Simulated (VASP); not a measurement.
Runs of VASP 6.6.1 on B2As. It takes space group P4/mbm (No. 127, tetragonal). The conventional cell has a = 5.300 Å, b = 5.300 Å, c = 2.615 Å, α = 90.00°, β = 90.00°, γ = 90.00°. B (site symmetry m2m) is surrounded by 1 B at 1.61 Å. As (site symmetry 4/m) is surrounded by 4 B at 2.16 Å. The cell was built by a generator and needn't be a form met in nature.

| task | cell | k mesh | cutoff (eV) | mesh quality | gap on the mesh (eV) | pressure (GPa) | relaxed volume (Å³/atom) | largest force (eV/Å) |
| --- | --- | --- | --- | --- | --- | --- | --- | --- |
| single point | P4/mbm, 12.24 Å³/atom | 4 × 4 × 8 | 520 | not flagged | none | (a) | - | (b) |
| relaxation of cell and atoms | relaxed | 8 × 8 × 14 | 600 | not flagged | - | 0.0 | 12.25 | - |
| relaxation of cell and atoms | relaxed | 4 × 4 × 8 | 600 | coarse | - | 0.1 | 12.26 | - |
| single point | P4/mbm, 12.21 Å³/atom | 8 × 8 × 14 | 520 | not flagged | none | 0.4 | - | 0.02 |
| single point | P4/mbm, 10.14 Å³/atom | 4 × 4 × 8 | 520 | coarse | none | 55.4 | - | 1.64 |

Alike in all rows: level PBE; potentials or basis VASP PAW PBE potentials, release 64 (B, As); no spin polarisation; smearing gaussian 0.1 eV.

Question: Fill in the values left out.

Answer: (a) 0.2; (b) 0.03.

Caveats: some runs use coarse meshes; the bands computed are all filled at some k points, so no gap is given (some runs); the volume moved by over 15 % at a fixed basis, so the end points are rough (some runs); the pressure on the cell as given is tens of GPa (some runs); forces of over 1 eV/Å show positions far from the minimum, so gaps and moduli don't describe the material at rest (some runs).

A k mesh can miss the band edges, and the runs leave out spin-orbit coupling on As.

A gap of «none» marks a metal or a gap under the smearing width.

Wall times with 6 atoms in the input: PBE single point (3 runs), 46 s to 3.9 min each; PBE cell relaxation (2 runs), 12 to 18 min each. They ran on one MPI rank of Intel Xeon Platinum 8375C (Ice Lake). Launch command: `mpirun -np 1 vasp_std > vasp.out`. Each time covers all that its run computed. The hosts were shared with other jobs.
